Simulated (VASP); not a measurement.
# GaF (F-43m) in VASP: notebook

One crystal, GaF, is run at these levels: PBE; tasks: single point, relaxation of cell and atoms.

Program: VASP 6.6.1. These are calculated values, not measurements. Logs are shortened: lines on timing, memory, paths and dates and some standing lists are left out, and cuts for length are marked.

### 1 The cell of the first run

Symmetry: F-43m, No. 216, cubic system. The conventional cell has a = 5.692 Å, b = 5.692 Å, c = 5.692 Å, α = 90.00°, β = 90.00°, γ = 90.00°. Ga (site symmetry -43m) is surrounded by 4 F at 2.46 Å. F (site symmetry -43m) has 4 Ga at 2.46 Å as nearest neighbours.

The cell was built by a generator and needn't be a form met in nature.

### 2 Single point, PBE (species swapped into the ZnTe type (F-43m, No. 216))

INCAR

```
SYSTEM = GaF
PREC = Accurate
ENCUT = 520
EDIFF = 1E-7
ISMEAR = 0
SIGMA = 0.02
LREAL = .FALSE.
LASPH = .TRUE.
NELM = 100
ALGO = Normal
ISIF = 2
LWAVE = .FALSE.
LCHARG = .TRUE.
GGA = PE
LELF = .TRUE.
LVHAR = .TRUE.
NBANDS = 17
```

KPOINTS

```
Automatic mesh
0
G
  8 8 8
  0 0 0
```

POSCAR

```
GaF
1.0
    0.0000000000      2.8462367892      2.8462367892
    2.8462367892      0.0000000000      2.8462367892
    2.8462367892      2.8462367892      0.0000000000
Ga F
1 1
Direct
    0.7500000000      0.7500000000      0.7500000000
    0.0000000000      0.0000000000      0.0000000000
```

Potentials or basis: VASP PAW PBE potentials, release 64 (Ga_d, F).

Started as:

```console
$ cat potpaw_PBE.64/Ga_d/POTCAR potpaw_PBE.64/F/POTCAR > POTCAR
$ mpirun -np 1 vasp_std > vasp.out
```

OUTCAR:

```text
SYSTEM = GaF
   PREC = Accurate
   ENCUT = 520
   EDIFF = 1E-7
   ISMEAR = 0
   LREAL = .FALSE.
   LASPH = .TRUE.
   NELM = 100
   ISIF = 2
   GGA = PE

 ion  position               nearest neighbor table
   1  0.750  0.750  0.750-
   2  0.000  0.000  0.000-

  LATTYP: Found a face centered cubic cell.
 ALAT       =     5.6924735784

  Lattice vectors:

 A1 = (   0.0000000000,   2.8462367892,   2.8462367892)
 A2 = (   2.8462367892,   0.0000000000,   2.8462367892)
 A3 = (   2.8462367892,   2.8462367892,   0.0000000000)

Analysis of symmetry for initial positions (statically):
=====================================================================
 Subroutine PRICEL returns:
 Original cell was already a primitive cell.

 Routine SETGRP: Setting up the symmetry group for a
 face centered cubic supercell.

 Subroutine GETGRP returns: Found 24 space group operations
 (whereof 24 operations were pure point group operations)
 out of a pool of 48 trial point group operations.

The static configuration has the point symmetry T_d .

Analysis of symmetry for dynamics (positions and initial velocities):
=====================================================================
 Subroutine PRICEL returns:
 Original cell was already a primitive cell.

 Routine SETGRP: Setting up the symmetry group for a
 face centered cubic supercell.

 Subroutine GETGRP returns: Found 24 space group operations
 (whereof 24 operations were pure point group operations)
 out of a pool of 48 trial point group operations.

The dynamic configuration has the point symmetry T_d .

 Subroutine INISYM returns: Found 24 space group operations
 (whereof 24 operations are pure point group operations),
 and found     1 'primitive' translations

----------------------------------------------------------------------------------------

                                     Primitive cell

  volume of cell :      46.1151

  direct lattice vectors                    reciprocal lattice vectors
     0.000000000  2.846236789  2.846236789    -0.175670556  0.175670556  0.175670556
     2.846236789  0.000000000  2.846236789     0.175670556 -0.175670556  0.175670556
     2.846236789  2.846236789  0.000000000     0.175670556  0.175670556 -0.175670556

  length of vectors
     4.025186669  4.025186669  4.025186669     0.304270329  0.304270329  0.304270329

  position of ions in fractional coordinates (direct lattice)
     0.750000000  0.750000000  0.750000000
     0.000000000  0.000000000  0.000000000

  ion indices of the primitive-cell ions
   primitive index   ion index
                 1           1
                 2           2

----------------------------------------------------------------------------------------

 KPOINTS: Automatic mesh

Automatic generation of k-mesh.
 Grid dimensions read from file:
 generate k-points for:    8    8    8

 Generating k-lattice:

  Cartesian coordinates                     Fractional coordinates (reciprocal lattice)
    -0.021958820  0.021958820  0.021958820     0.125000000  0.000000000  0.000000000
     0.021958820 -0.021958820  0.021958820     0.000000000  0.125000000  0.000000000
     0.021958820  0.021958820 -0.021958820     0.000000000  0.000000000  0.125000000

  Length of vectors
     0.038033791  0.038033791  0.038033791

  Shift w.r.t. Gamma in fractional coordinates (k-lattice)
     0.000000000  0.000000000  0.000000000

 Subroutine IBZKPT returns following result:
 ===========================================

 Found     29 irreducible k-points:

 Following reciprocal coordinates:
            Coordinates               Weight
  0.000000  0.000000  0.000000      1.000000
  0.125000  0.000000  0.000000      8.000000
  0.250000  0.000000  0.000000      8.000000
  0.375000  0.000000  0.000000      8.000000
  0.500000  0.000000  0.000000      4.000000
  0.125000  0.125000  0.000000      6.000000
[... 16 lines left out ...]
  0.500000  0.250000  0.125000     48.000000
 -0.375000  0.250000  0.125000     24.000000
 [... further k-points ...]
   k-points           NKPTS =     29   k-points in BZ     NKDIM =     29   number of bands    NBANDS=     17
   number of dos      NEDOS =    301   number of ions     NIONS =      2
   total plane-waves  NPLWV =  27000
   dimension x,y,z NGX =    30 NGY =   30 NGZ =   30
   dimension x,y,z NGXF=    60 NGYF=   60 NGZF=   60
   ions per type =               1   1
   NGX,Y,Z   is equivalent  to a cutoff of  12.39, 12.39, 12.39 a.u.
   NGXF,Y,Z  is equivalent  to a cutoff of  24.78, 24.78, 24.78 a.u.
 SYSTEM =  GaF
   PREC   = accura    normal or accurate (medium, high low for compatibility)
   ISTART =      0    job   : 0-new  1-cont  2-samecut
   ICHARG =      2    charge: 1-file 2-atom 10-const
   ISPIN  =      1    spin polarized calculation?
   LNONCOLLINEAR =      F non collinear calculations
   LSORBIT =      F    spin-orbit coupling
   LASPH  =      T    aspherical Exc in radial PAW
   ENCUT  =  520.0 eV  38.22 Ry    6.18 a.u.   7.48  7.48  7.48*2*pi/ulx,y,z
   NELM   =    100;   NELMIN=  2; NELMDL= -5     # of ELM steps
   EDIFF  = 0.1E-06   stopping-criterion for ELM
   LREAL  =      F    real-space projection
   EDIFFG = 0.1E-05   stopping-criterion for IOM
   NSW    =      0    number of steps for IOM
   IBRION =     -1    ionic relax: 0-MD 1-quasi-New 2-CG
   NFREE  =      0    steps in history (QN), initial steepest desc. (CG)
   ISIF   =      2    stress and relaxation
   ISYM   =      2    0-nonsym 1-usesym 2-fastsym
   POTIM  = 0.5000    time-step for ionic-motion
   TEBEG  =    0.0;   TEEND  =   0.0 temperature during run
   PSTRESS=    0.0 pullay stress
   NELECT =      20.0000    total number of electrons
   NUPDOWN=      -1.0000    fix difference up-down
   EMIN   =  10.00;   EMAX   =-10.00  energy-range for DOS
   EFERMI =   0.00;   METHOD = LEGACY
   ISMEAR =     0;   SIGMA  =   0.02  broadening in eV -4-tet -1-fermi 0-gaus
   EFERMI_NEDOS =   21; number of points for ismear=-14 and -15
   IALGO  =     38    algorithm
   IMIX   =      4    mixing-type and parameters
     AMIX     =   0.40;   BMIX     =  1.00
     AMIX_MAG =   1.60;   BMIX_MAG =  1.00
  volume/ion in A,a.u.               =      23.06       155.60
  Fermi-wavevector in a.u.,A,eV,Ry     =   1.239188  2.341725 20.892922  1.535586
  Thomas-Fermi vector in A             =   2.373682
   LORBIT       =      0    0 simple, 1 ext, 2 COOP (PROOUT), +10 PAW based schemes
   GGA     = PE    functional components
   LHFCALC =     F    Hartree Fock is set to
   AEXX    =    0.0000 exact exchange contribution
   IVDW    =     0    specifies the selected vdW correction
   LEPSILON=     F    determine dielectric tensor
   LRPA    =     F    only Hartree local field effects (RPA)
 non-spin polarized calculation
 Gauss-broadening in eV      SIGMA  =   0.02
  energy-cutoff  :      520.00
  volume of cell :       46.12
 maximum number of plane-waves:      1254
 NGX is ok and might be reduce to    30
   NGX = 15   NGY = 15   NGZ = 15

 number of electron      19.9999995 magnetization

 Free energy of the ion-electron system (eV)
  ---------------------------------------------------
  ext. energy  EPLUGINS =         0.00000000
  ---------------------------------------------------
  free energy    TOTEN  =        -7.53914864 eV

  energy without entropy =       -7.53914864  energy(sigma->0) =       -7.53914864

 E-fermi :   0.0603     XC(G=0):  -7.9747

 val. band max:       -0.0493910427   @ k =  -0.2500   0.5000   0.2500
 cond. band min:       2.2195015691   @ k =   0.5000   0.5000   0.0000
 fundamental gap:      2.2688926118
 Fermi energy:         0.0603210679

 k-point     1 :       0.0000    0.0000    0.0000
  band No.  band energies     occupation
      1     -21.8476      2.00000
      2     -13.4874      2.00000
      3     -13.4874      2.00000
      4     -13.4874      2.00000
      5     -13.4656      2.00000
      6     -13.4656      2.00000
[... 9 lines left out ...]
     16      13.5319      0.00000
     17      13.5319      0.00000

 k-point     2 :       0.1250    0.0000    0.0000
  band No.  band energies     occupation
      1     -21.8414      2.00000
      2     -13.4854      2.00000
      3     -13.4854      2.00000
      4     -13.4819      2.00000
      5     -13.4655      2.00000
      6     -13.4655      2.00000
[... 9 lines left out ...]
     16      13.1491      0.00000
     17      13.1491      0.00000

 k-point     3 :       0.2500    0.0000    0.0000
  band No.  band energies     occupation
      1     -21.8259      2.00000
      2     -13.4821      2.00000
      3     -13.4821      2.00000
      4     -13.4677      2.00000
      5     -13.4638      2.00000
      6     -13.4638      2.00000
[... 9 lines left out ...]
     16      12.6638      0.00000
     17      13.4224      0.00000

 k-point     4 :       0.3750    0.0000    0.0000
  band No.  band energies     occupation
      1     -21.8106      2.00000
      2     -13.4811      2.00000
      3     -13.4811      2.00000
      4     -13.4597      2.00000
      5     -13.4596      2.00000
      6     -13.4525      2.00000
[... 9 lines left out ...]
     16      12.4201      0.00000
     17      13.6090      0.00000
[... 343 lines left out ...]
      1     -21.8147      2.00000
      2     -13.4777      2.00000
      3     -13.4762      2.00000
      4     -13.4688      2.00000
      5     -13.4627      2.00000
      6     -13.4560      2.00000
[... 9 lines left out ...]
     16      13.5881      0.00000
     17      14.5444      0.00000

 k-point    23 :       0.5000    0.2500    0.1250
  band No.  band energies     occupation
      1     -21.8023      2.00000
      2     -13.4785      2.00000
      3     -13.4737      2.00000
      4     -13.4654      2.00000
      5     -13.4596      2.00000
      6     -13.4436      2.00000
[... 9 lines left out ...]
     16      13.2654      0.00000
     17      15.1206      0.00000

 k-point    24 :      -0.3750    0.2500    0.1250
  band No.  band energies     occupation
      1     -21.7973      2.00000
      2     -13.4793      2.00000
      3     -13.4732      2.00000
      4     -13.4631      2.00000
      5     -13.4587      2.00000
      6     -13.4379      2.00000
[... 9 lines left out ...]
     16      13.4499      0.00000
     17      15.4665      0.00000

 [... further k-points ...]
[... 5 lines left out ...]
  --------------------------------------------------------------------------------------
  -------------------------------------------------------------------------------------
  Total       -0.0290809     -0.0290809     -0.0290809      0.0000000      0.0000000     -0.0000000
  in kB       -1.0103575     -1.0103575     -1.0103575      0.0000000      0.0000000     -0.0000000
  external PRESSURE =      -1.0103575 kB  Pullay stress =       0.0000000 kB

 VOLUME and BASIS-vectors are now :
 -----------------------------------------------------------------------------
  energy-cutoff  :      520.00
  volume of cell :       46.12
      direct lattice vectors                 reciprocal lattice vectors
     0.000000000  2.846236789  2.846236789    -0.175670556  0.175670556  0.175670556
     2.846236789  0.000000000  2.846236789     0.175670556 -0.175670556  0.175670556
     2.846236789  2.846236789  0.000000000     0.175670556  0.175670556 -0.175670556

 POSITION                                       TOTAL-FORCE (eV/Angst)
 -----------------------------------------------------------------------------------
      4.26936      4.26936      4.26936        -0.000000     -0.000000     -0.000000
      0.00000      0.00000      0.00000         0.000000      0.000000      0.000000
 -----------------------------------------------------------------------------------
    total drift:                               -0.000000     -0.000000     -0.000000

  FREE ENERGIE OF THE ION-ELECTRON SYSTEM (eV)
  ---------------------------------------------------
  free  energy   TOTEN  =        -7.5391486420 eV

  energy  without entropy=       -7.5391486420  energy(sigma->0) =       -7.53914864
```

Run time: 11 s. Hardware: 1 thread of Intel Xeon 6975P-C (Granite Rapids), shared host; peak memory 0.17 GiB.

Results:

- Free energy: -7.5391 eV
- Pressure: -0.1 GPa
- Band gap on the k mesh: 2.27 eV, indirect (least direct gap 2.28 eV)

Levels at points of the mesh, in eV from the valence-band top:
```
           k point  band 8  band 9  band 10  band 11  band 12  band 13
(0.00, 0.00, 0.00)   -3.25   -3.25    -3.25     6.53     6.53     6.53
(0.50, 0.00, 0.00)   -3.39   -3.39    -1.04     2.78     6.45     6.45
(0.50, 0.50, 0.00)   -3.65   -3.65    -0.01     2.27     6.11     6.11
```

A k mesh can miss the band edges.

### 3 Relaxation of cell and atoms, PBE (species swapped into the ZnTe type (F-43m, No. 216))

INCAR

```
SYSTEM = GaF
ALGO = Fast
EDIFF = 1E-7
EDIFFG = -0.01
ENCUT = 600
GGA = PE
IBRION = 2
ISIF = 3
ISMEAR = 0
LASPH = .True.
LCHARG = .False.
LREAL = .False.
LWAVE = .False.
NELM = 60
NSW = 100
PREC = Accurate
SIGMA = 0.02
```

KPOINTS

```
k-points
0
Gamma
  8 8 8
  0 0 0
```

POSCAR

```
GaF
1.0
    0.0000000000      2.8533292094      2.8533292094
    2.8533292094      0.0000000000      2.8533292094
    2.8533292094      2.8533292094      0.0000000000
Ga F
1 1
Direct
    0.7500000000      0.7500000000      0.7500000000
    0.0000000000      0.0000000000      0.0000000000
```

Potentials or basis: VASP PAW PBE potentials, release 64 (Ga_d, F).

Started as:

```console
$ cat potpaw_PBE.64/Ga_d/POTCAR potpaw_PBE.64/F/POTCAR > POTCAR
$ mpirun -np 1 vasp_std > vasp.out
```

Wall time 30 s (1 thread of Intel Xeon 6975P-C (Granite Rapids), shared host); peak memory 0.19 GiB.

Results (log left out):

| Property | Result |
| --- | --- |
| Free energy | -7.5411 eV |
| Relaxed volume | 22.91 Å³/atom |
| Relaxed cell | a = 4.017 Å, b = 4.017 Å, c = 4.017 Å, α = 60.00°, β = 60.00°, γ = 60.00° |
| Space group after relaxing (to 0.05 Å) | F-43m (No. 216) |
| Energy gained by relaxing | 0.3 meV/atom |
| Ionic steps | 4 |
| Pressure after relaxing | 0.0 GPa |
| Band gap on the k mesh | 2.24 eV, indirect (least direct gap 2.25 eV) |

Step by step:
```
step  energy change (eV)  largest force (eV/Å)  pressure (GPa)  volume (Å³)
   1              0.0000                0.0000           -0.35        46.46
   2             -0.0005                0.0000           -0.17        46.12
   3             -0.0006                0.0000            0.08        45.68
   4             -0.0007                0.0000            0.02        45.82
```

Final structure:
```xyz
2
Lattice="0.0000 2.8402 2.8402 2.8402 0.0000 2.8402 2.8402 2.8402 0.0000" Properties=species:S:1:pos:R:3 pbc="T T T"
Ga    4.2603    4.2603    4.2603
F     0.0000    0.0000    0.0000
```

Levels at points of the mesh, in eV from the valence-band top:
| k point | band 6 | band 7 | band 8 | band 9 | band 10 | band 11 | band 12 | band 13 | band 14 |
| --- | --- | --- | --- | --- | --- | --- | --- | --- | --- |
| (0.00, 0.00, 0.00) | -13.43 | -3.96 | -3.29 | -3.29 | -3.29 | 6.54 | 6.54 | 6.54 | 9.97 |
| (0.50, 0.00, 0.00) | -13.41 | -5.19 | -3.44 | -3.44 | -1.05 | 2.76 | 6.46 | 6.46 | 10.53 |
| (0.50, 0.50, 0.00) | -13.41 | -5.12 | -3.70 | -3.70 | -0.01 | 2.24 | 6.12 | 6.12 | 7.61 |

A k mesh can miss the band edges.

### 4 Single point, PBE (species swapped into the ZnTe type (F-43m, No. 216))

INCAR

```
ALGO     = Fast           # electronic algorithm
EDIFF    = 1E-6           # SCF threshold, eV
ENCUT    = 520            # plane-wave cutoff, eV
GGA      = PE             # functional
ISIF     = 2              # what is computed and relaxed
ISMEAR   = 0              # smearing method
LASPH    = True           # aspherical terms in the spheres
LCHARG   = False          # write CHGCAR
LREAL    = False          # projectors in reciprocal space
LWAVE    = False          # write WAVECAR
NBANDS   = 17             # bands
NELM     = 80             # most SCF steps
PREC     = Accurate       # precision mode
SIGMA    = 0.1            # smearing width, eV
```

KPOINTS

```
k-points
0
Gamma
  6 6 6
```

Edit POSCAR of step 3 so:

```diff
@@ -8,3 +8,3 @@
 Direct
-    0.7500000000      0.7500000000      0.7500000000
+    0.2500000000      0.2500000000      0.2500000000
     0.0000000000      0.0000000000      0.0000000000
```

Started as:

```console
$ cat potpaw_PBE.64/Ga_d/POTCAR potpaw_PBE.64/F/POTCAR > POTCAR
$ mpirun -np 1 vasp_std > vasp.out
```

It took 9.6 s on 1 thread of Intel Xeon 6975P-C (Granite Rapids), shared host; peak memory 0.16 GiB.

Results (log left out):

* Free energy: -7.5390 eV
* Pressure: -0.2 GPa
* Band gap on the k mesh: 2.30 eV, indirect (least direct gap 2.31 eV)

Levels at points of the mesh, in eV from the valence-band top:
| k point | band 6 | band 7 | band 8 | band 9 | band 10 | band 11 | band 12 | band 13 | band 14 | band 15 |
| --- | --- | --- | --- | --- | --- | --- | --- | --- | --- | --- |
| (0.00, 0.00, 0.00) | -13.40 | -3.90 | -3.19 | -3.19 | -3.19 | 6.53 | 6.53 | 6.53 | 9.92 | 13.57 |
| (0.50, 0.00, 0.00) | -13.38 | -5.08 | -3.34 | -3.34 | -1.02 | 2.81 | 6.45 | 6.45 | 10.52 | 12.40 |
| (0.50, 0.50, 0.00) | -13.38 | -5.01 | -3.60 | -3.60 | -0.01 | 2.30 | 6.11 | 6.11 | 7.64 | 11.00 |

A k mesh can miss the band edges.

### 5 Overview

| task | cell | k mesh | cutoff (eV) | smearing | gap on the mesh (eV) | pressure (GPa) |
| --- | --- | --- | --- | --- | --- | --- |
| single point | species swapped into the ZnTe type (F-43m, No. 216) | 8 × 8 × 8 | 520 | gaussian 0.02 eV | 2.27 | -0.1 |
| relaxation of cell and atoms | relaxed from: species swapped into the ZnTe type (F-43m, No. 216) | 8 × 8 × 8 | 600 | gaussian 0.02 eV | 2.24 | 0.0 |
| single point | species swapped into the ZnTe type (F-43m, No. 216) | 6 × 6 × 6 | 520 | gaussian 0.1 eV | 2.30 | -0.2 |

Alike in all rows: level PBE; potentials or basis VASP PAW PBE potentials, release 64 (Ga_d, F); no spin polarisation.

Absolute energies hang on the potentials; compare differences alone.
